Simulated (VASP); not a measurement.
Band gaps of MgSe (space group Fm-3m) from VASP (PAW), without and with spin-orbit coupling. Semilocal levels are at their own relaxed cell, hybrids and mBJ at PBE's; 0.00 means no gap at that level.

The cell of the r2SCAN+rVV10 run:

```xyz
2
Lattice="0.0000 2.7235 2.7235 2.7235 0.0000 2.7235 2.7235 2.7235 0.0000" Properties=species:S:1:pos:R:3 pbc="T T T"
Mg     0.0000     0.0000     0.0000
Se     2.7235     2.7235     2.7235
```

```tsv
level	gap without SOC (eV)	gap with SOC (eV)	shift (eV)
r2SCAN+rVV10	2.44	___	___
```

Problem. Complete the blanks.

Solution. 
- r2SCAN+rVV10, gap with SOC (eV): 2.30
- r2SCAN+rVV10, shift (eV): -0.14

Only levels that ran to the end are used. Left out are those held back, those with too coarse a band path, GW runs whose mesh misses a band edge, hybrids' fits of cells that aren't cubic and levels without matching references; a question may draw on a part of the rest.

The structure comes from a measured MgSe entry (Fm-3m) of the Crystallography Open Database, whose conditions weren't checked. It was relaxed first. Symmetry was kept, so distortions that lower it aren't found.
